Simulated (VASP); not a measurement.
**HgTe (distorted rocksalt), PBEsol single-point calculation: VASP's output and the unnamed code's**

POSCAR

```
Hg Te
 1.0000000000000000
    -0.0019000000000000    2.9725999999999999    3.2218000000000000
     3.1055000000000001    0.0196000000000000    3.2002000000000002
     3.0958999999999999    2.9415000000000000    0.0292000000000000
 Hg  Te
   1   1
Cartesian
  3.0880518400000003  0.0426949300000000  3.1725707000000001
  3.0702852899999997  2.9672094900000001  3.2268450000000004
```

VASP ran with the recommended PBE PAW datasets (18 valence electrons in the cell).

From OUTCAR

```
k-points           NKPTS =    112   k-points in BZ     NKDIM =    112   number of bands    NBANDS=     16

   NELECT =      18.0000    total number of electrons

   dimension x,y,z NGX =    36 NGY =   36 NGZ =   32
   dimension x,y,z NGXF=    72 NGYF=   72 NGZF=   64

  energy-cutoff  :      520.00
  volume of cell :       58.43
      direct lattice vectors                 reciprocal lattice vectors
    -0.001900000  2.972600000  3.221800000    -0.161083330  0.167997104  0.155287650
     3.105500000  0.019600000  3.200200000     0.160695011 -0.170694272  0.157586167
     3.095900000  2.941500000  0.029200000     0.161715684  0.171326676 -0.157979520

 k-points in reciprocal lattice and weights: KPOINTS created by Atomic Simulation Env
   0.00000000  0.00000000  0.00000000       0.005
   0.16666667  0.00000000 -0.00000000       0.009
   0.33333333  0.00000000 -0.00000000       0.009
   0.50000000 -0.00000000 -0.00000000       0.005
   0.00000000  0.16666667  0.00000000       0.009
   0.16666667  0.16666667 -0.00000000       0.009
   0.33333333  0.16666667 -0.00000000       0.009
   0.50000000  0.16666667 -0.00000000       0.009
   ...

 E-fermi :   3.9477

 k-point     1 :       0.0000    0.0000    0.0000
  band No.  band energies     occupation
      1      -7.9979      2.00000
      2      -2.7275      2.00000
      3      -2.6920      2.00000
      4      -2.6283      2.00000
      5      -2.6106      2.00000
      6      -2.5205      2.00000
      7       2.8126      2.00000
      8       2.9080      2.00000
      9       3.3019      2.00000
     10       3.4878      2.00000
     11      10.7735      0.00000
     12      11.3099      0.00000
     13      11.3904      0.00000
     14      11.5000      0.00000
     15      11.7366      0.00000
     16      12.1677      0.00000

 k-point     2 :       0.1667    0.0000   -0.0000
  band No.  band energies     occupation
      1      -7.7751      2.00000
      2      -2.8259      2.00000
      3      -2.7148      2.00000
      4      -2.6686      2.00000
      5      -2.5933      2.00000
      6      -2.5093      2.00000
      7       0.7345      2.00000
      8       3.3994      2.00000
      9       3.5473      2.00000
     10       5.1065      0.00000
     11       9.1207      0.00000
     12       9.7590      0.00000
     13      10.7861      0.00000
     14      11.5754      0.00000
     15      12.1249      0.00000
     16      12.3505      0.00000

 k-point     3 :       0.3333    0.0000   -0.0000
  band No.  band energies     occupation
      1      -7.2238      2.00000
      2      -3.0377      2.00000
      3      -2.8717      2.00000
      4      -2.7912      2.00000
      5      -2.5086      2.00000
      6      -2.4644      2.00000
      7      -0.9446      2.00000
      8       3.8154      1.99732
      9       3.9822      0.30205
     10       6.3640      0.00000
     11       7.7180      0.00000
     12       8.2906      0.00000
     13       9.1985      0.00000
     14      12.3316      0.00000
     15      13.3622      0.00000
     16      13.5723      0.00000

 k-point     4 :       0.5000   -0.0000   -0.0000
  band No.  band energies     occupation
      1      -6.8548      2.00000
      2      -3.2315      2.00000
      3      -3.0064      2.00000
      4      -2.8806      2.00000
      5      -2.4615      2.00000
      6      -2.4371      2.00000
      7      -1.4975      2.00000
      8       3.9747      0.41107
      9       4.3303      0.00000
     10       6.4691      0.00000
     11       7.6319      0.00000
     12       7.6626      0.00000
     13       8.3086      0.00000
     14      13.9936      0.00000
     15      14.5044      0.00000
     16      14.9340      0.00000

 k-point     5 :       0.0000    0.1667    0.0000
  band No.  band energies     occupation
      1      -7.7703      2.00000
      2      -2.8292      2.00000
      3      -2.7140      2.00000
      4      -2.6653      2.00000
      5      -2.5937      2.00000
      6      -2.5120      2.00000
      7       0.7814      2.00000
      8       3.3471      2.00000
      9       3.5294      2.00000
     10       5.1080      0.00000
     11       9.0989      0.00000
     12       9.7911      0.00000
     13      10.7194      0.00000
     14      11.5070      0.00000
     15      12.1227      0.00000
     16      12.2604      0.00000

 k-point     6 :       0.1667    0.1667   -0.0000
  band No.  band energies     occupation
      1      -7.7652      2.00000
      2      -2.7441      2.00000
      3      -2.7194      2.00000
      4      -2.6804      2.00000
      5      -2.5824      2.00000
      6      -2.4904      2.00000
      7       1.3384      2.00000
      8       2.5788      2.00000
      9       3.0110      2.00000
     10       5.1414      0.00000
     11       8.3963      0.00000
     12      10.0964      0.00000
     13      10.8717      0.00000
     14      11.6226      0.00000
     15      13.4585      0.00000
     16      13.9096      0.00000

 ...

  Total       -1.5607671     -0.1958980     -1.6368038      0.0088540     -0.0272548     -0.0097698
  in kB      -42.7936883     -5.3712037    -44.8784890      0.2427613     -0.7472812     -0.2678724
  external PRESSURE =     -31.0144603 kB  Pullay stress =       0.0000000 kB

 POSITION                                       TOTAL-FORCE (eV/Angst)
 -----------------------------------------------------------------------------------
      3.08805      0.04269      3.17257        -0.015177     -0.084314      0.011386
      3.07029      2.96721      3.22684         0.015177      0.084314     -0.011386
 -----------------------------------------------------------------------------------
    total drift:                               -0.000018     -0.000077     -0.000004

  FREE ENERGIE OF THE ION-ELECTRON SYSTEM (eV)
  ---------------------------------------------------
  free  energy   TOTEN  =        -4.1671297638 eV

  energy  without entropy=       -4.1644819774  energy(sigma->0) =       -4.16580587
```

Each program uses its own PAW datasets. VASP's cell holds 18 valence electrons and the unnamed code's 36. The unnamed code's stress includes a Pulay correction; VASP's doesn't.

**Question.** What does the unnamed code give for the same cell and level of theory?

**Answer.** gap between bands v and c on the k mesh -2.58 eV (bands overlap: a metal); least direct gap on the k mesh 0.19 eV; pressure -3.2 GPa; largest force 0.08 eV/Å.

The unnamed code printed

```
SCF 1 converged in 7 iterations: F = -20569.604883 eV  dr2 = 7.86e-9
  greatest PAW one-centre occupation: 1.000 electrons in one spin orbital (limit 2), on the Hg atom at site 0 (counted from 0), in its partial waves of l = 0
SCF converged after 7 iterations
Free energy (F): -20569.604883 eV
Harris-Foulkes:  -20569.604883 eV  (|F-HF|=2.23e-9)
Internal energy: -20569.602205 eV  (E = F + TS)
E sigma→0 (E₀):  -20569.603544 eV
Entropy (-TS):   -0.002678 eV (-1.339 meV/atom)
Fermi energy:    10.466725 eV
--- Per-component energies (eV) ---
  E_band       = -699.883790
  E_kinetic    = 783.022336
  E_local      = -4080.891760  (includes V_loc(G=0)·N_el)
  E_nonlocal   = -231.616384
  E_hartree    = 2009.026180
  E_xc         = -341.519267
  E_vxc        = -364.813295  (∫ρ·V_xc dr)
  E_paw        = -14385.166478  (= ΣΔE_a)
  E_vpaw       = -823.633386  (= ΣTr[D̂ρ^β])
  E_aug_tail   = 0.000716  (compensation charges beyond the density's cutoff)
  E_ewald      = -4323.161015
  E_core_change = 0.703466  (= ΣΔE_core)
  E_smearing   = -0.002678  (= −TS)
  E_closure    = -0.000000  (closes the sum)
  Σ components = -20569.604883   (vs F -20569.604883, Δ=0.00e0)
--- Forces (eV/Å), atoms counted from 1 ---
  atom   1  Hg    -0.01492816    -0.08279757     0.01136961
  atom   2  Te     0.01492971     0.08280429    -0.01137754
  max |Σ_I F_I| component: 7.93e-6 eV/Å
--- Stress (GPa, compression-positive) ---
       -4.381631       0.024653      -0.026569
        0.024653      -0.758112      -0.078320
       -0.026569      -0.078320      -4.599984
  P = ⅓ Tr σ = -3.2466 GPa (-32.466 kbar)
--- Band table (eV; the first three rows and the last of 112) ---
  k-point 0: bands = ["-104.2074", "-52.6318", "-52.5904", "-52.5679", "-26.1666", "-26.1588", "-26.1313", "-26.0995", "-26.0959", "-1.4770", "3.8019", "3.8346", "3.8961", "3.9117", "4.0006", "9.3406", "9.4175", "9.8091", "9.9945", "17.2871", "17.8560", "17.9438"]
  k-point 1: bands = ["-104.2074", "-52.6319", "-52.5904", "-52.5679", "-26.1665", "-26.1585", "-26.1311", "-26.0994", "-26.0958", "-1.2481", "3.6981", "3.8107", "3.8599", "3.9298", "4.0085", "7.3249", "9.8413", "10.0254", "11.6319", "15.6292", "16.3021", "17.2448"]
  k-point 2: bands = ["-104.2074", "-52.6320", "-52.5905", "-52.5679", "-26.1661", "-26.1580", "-26.1306", "-26.0992", "-26.0956", "-0.6807", "3.4754", "3.6528", "3.7287", "4.0225", "4.0560", "5.6540", "10.2882", "10.4576", "12.8104", "14.1402", "14.7943", "15.5831"]
  k-point 111: bands = ["-104.2074", "-52.6320", "-52.5905", "-52.5680", "-26.1661", "-26.1577", "-26.1307", "-26.0991", "-26.0953", "-0.3345", "3.2924", "3.5151", "3.6459", "4.0657", "4.0840", "5.0378", "10.4990", "10.8522", "12.9888", "14.1409", "14.2027", "14.8000"]
```

Timing: the PBEsol single point behind this (2 atoms in its input) needed 77 s (wall time) on one MPI rank of Intel Xeon Platinum 8488C. Launch command: `mpirun -np 1 vasp_std`. The host was shared with other jobs.
